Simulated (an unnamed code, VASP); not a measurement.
# Si47C48 (C_Si-V_C (Si site 2) axial): VASP beside the unnamed code, part 2 of 2

Aim: how closely do two programs agree when they are given the same cell, functional and k mesh? The cell is taken from a series of runs on this material, whose earlier steps may have relaxed, scaled, displaced or heated it; both programs get it as it stands.

VASP 6.6.1 and the unnamed code.

So far: The starting structure; the unnamed code: single point, PBE.

### Step 3. VASP: single point, PBE

Level of this step: PBE; plane waves and PAW (Si, C) (VASP).

The same cell, functional, mesh and smearing now go to VASP, with its own data sets.

Lines of VASP's logs that name or quote its potential files are left out.

Contents of INCAR:

```
SYSTEM = Si47C48
PREC = Accurate
ENCUT = 520
EDIFF = 1E-06
NELM = 120
ISMEAR = -1
SIGMA = 0.01
LREAL = Auto
ALGO = Normal
GGA = PE
NBANDS = 256
LORBIT = 11
LWAVE = .FALSE.
LCHARG = .FALSE.
ISIF = 2
LASPH = .TRUE.
GGA_COMPAT = .FALSE.
EFERMI = MIDGAP
```

Contents of POSCAR:

```
Si47C48
1.0
    9.2823771921      5.3591829706      0.0000000000
   -9.2823771921      5.3591829706      0.0000000000
    0.0000000000      0.0000000000     10.1292997616
Si C
47 48
Direct
    0.9983052936      0.9983852209      0.5010514062
    0.1668718388      0.3321091424      0.5010473889
[... 6 atom lines left out ...]
    0.3411849197      0.3364839367      0.7489017804
    0.9983474325      0.9972075572      0.0005358757
[... 1 atom line left out ...]
    0.3321577649      0.1651993828      0.0011764876
[... 6 atom lines left out ...]
    0.9910276725      0.6614034280      0.7489134665
[... 2 atom lines left out ...]
    0.0000657052      0.4991591978      0.0011722007
    0.1641708392      0.8313965143      0.0005315500
[... 2 atom lines left out ...]
    0.6661116073      0.3360365184      0.5005193261
[... 1 atom line left out ...]
    0.4984195939      0.3314588758      0.2516925331
[... 2 atom lines left out ...]
    0.5034394980      0.1742370347      0.7489068660
[... 1 atom line left out ...]
    0.8287748555      0.3369038188      0.7489020474
[... 1 atom line left out ...]
    0.6661356581      0.3319312943      0.0056718519
[... 1 atom line left out ...]
    0.5029928854      0.4991536120      0.5005225024
[... 1 atom line left out ...]
    0.8292323407      0.6622722698      0.5005173270
[... 1 atom line left out ...]
    0.6661210435      0.6668484470      0.2516943777
    0.8337916001      0.4991588549      0.2516962308
    0.5038548202      0.6618231044      0.7488991105
    0.8283600063      0.8240724940      0.7489146815
    0.4988125280      0.4991717686      0.0056752196
    0.6661176289      0.8331138335      0.0011746896
    0.8332724728      0.6663052700      0.0056605392
[... 3 atom lines left out ...]
    0.9960100803      0.9946883862      0.6878899315
    0.1705653651      0.3335185894      0.6878871157
    0.3322557974      0.1653021126      0.6874732919
[... 5 atom lines left out ...]
    0.3374766892      0.3332494059      0.9379994052
[... 3 atom lines left out ...]
    0.9999515491      0.4991572689      0.6874769207
    0.1616433720      0.8290527722      0.6878899407
    0.3361981172      0.6647870517      0.6878848722
[... 3 atom lines left out ...]
    0.9947496042      0.6618820562      0.9380066714
[... 3 atom lines left out ...]
    0.6661068092      0.3333552656      0.1893274317
[... 1 atom line left out ...]
    0.5004727871      0.0036126144      0.6878878426
    0.6661058102      0.3520166644      0.6869679873
    0.8317455900      0.1692483911      0.6878910344
    0.4985620672      0.3316029178      0.4373079681
[... 2 atom lines left out ...]
    0.5002116694      0.1705354943      0.9380026901
[... 1 atom line left out ...]
    0.8320260262      0.3364215196      0.9380016176
    0.6661016390      0.4991376767      0.6925085392
    0.5003126130      0.4991540887      0.1893193385
[... 1 atom line left out ...]
    0.8319080373      0.6649535431      0.1893294909
    0.5189698345      0.4991502645      0.6869651833
    0.6661130074      0.8330023603      0.6874770671
    0.8132498706      0.6462910973      0.6869665538
[... 1 atom line left out ...]
    0.6661159508      0.6667085762      0.4373141609
    0.8336643628      0.4991572696      0.4373184084
    0.5033800101      0.6650748851      0.9379969594
    0.8288298558      0.8277784079      0.9380081286
```

Contents of KPOINTS:

```
Automatic mesh
0
Gamma
1 1 1
0 0 0
```

Potentials, in the order of the species: Si and C (PBE family, release 64).

The run is started by

```bash
$ export OMP_NUM_THREADS=3
$ mpirun -np 1 vasp_gam
```

Numbers of over 12 decimals in the logs are rounded to 6 here.

Output:

```text
[banner, memory and clock lines left out]
running    1 mpi-ranks, on    1 nodes
[...]
Offloading initialized ...    1 GPUs detected
[...]
LDA part: xc-table for (Slater+PW92), standard interpolation
 POSCAR, INCAR and KPOINTS ok, starting setup
[...]
entering main loop
       N       E                     dE             d eps       ncg     rms          rms(c)
DAV:   1     0.230013132875E+04    0.23001E+04   -0.19761E+05   512   0.142E+03
DAV:   2    -0.532555483401E+03   -0.28327E+04   -0.26762E+04   664   0.282E+02
DAV:   3    -0.788024569533E+03   -0.25547E+03   -0.25235E+03   632   0.820E+01
DAV:   4    -0.794562476371E+03   -0.65379E+01   -0.65071E+01   616   0.148E+01
[...]
DAV:  15    -0.710304345455E+03   -0.52887E-05   -0.18909E-05   576   0.813E-03    0.699E-03
DAV:  16    -0.710304347953E+03   -0.24977E-05   -0.17233E-06   384   0.267E-03    0.201E-03
DAV:  17    -0.710304348252E+03   -0.29882E-06   -0.92053E-07   304   0.182E-03
   1 F= -.71030435E+03 E0= -.71030435E+03  d E =-.406133E-11
```

OUTCAR, selected parts (step 3):

```text
  FREE ENERGIE OF THE ION-ELECTRON SYSTEM (eV)
  ---------------------------------------------------
  free  energy   TOTEN  =      -710.3043482519 eV

  energy  without entropy=     -710.3043482519  energy(sigma->0) =     -710.30434825
```

The run ends at a pressure of -1.96 GPa, with forces up to 0.035 eV/Å.

### Step 4. Differences

Known differences besides the potentials themselves: the cutoff is 420 eV in the unnamed code and 520 eV in VASP (PREC = Accurate, projectors in real space). Total energies have different zeros and are not compared.

Compared:

```tsv
quantity	unnamed code	VASP	difference
gap on the k mesh (eV)	0.538	0.534	+0.004
```

The largest component of a force difference here is 22 meV/Å. A gap on the mesh is an upper bound, since the band edges may lie between its points.

### Step 5. Summary of results

| Property | Result |
| --- | --- |
| difference in gap on the k mesh (single point, PBE) | 0.0045 eV |

In words: The difference in gap on the k mesh is 0.0045 eV (single point, PBE), within the 0.08 eV picked in this series as the mark of a large difference. Such differences can come from data sets, numerical settings and the points named under the comparisons, not from the functional's error against experiment.

[Lines on the potential files, build, host, timing and source positions are cut from VASP's logs without a mark.]

[Logs are printed without paths, hosts, clocks, repeated set-up lines and the standing remarks that a program may print on its own settings, such as how far it seeks lower states.]

[Hosts, paths, dates, database ids (printed as entryN), source tags and the programs' standing remarks are cut or masked in the printed files.]

[VASP runs that did not converge can be left out without a line of their own.]
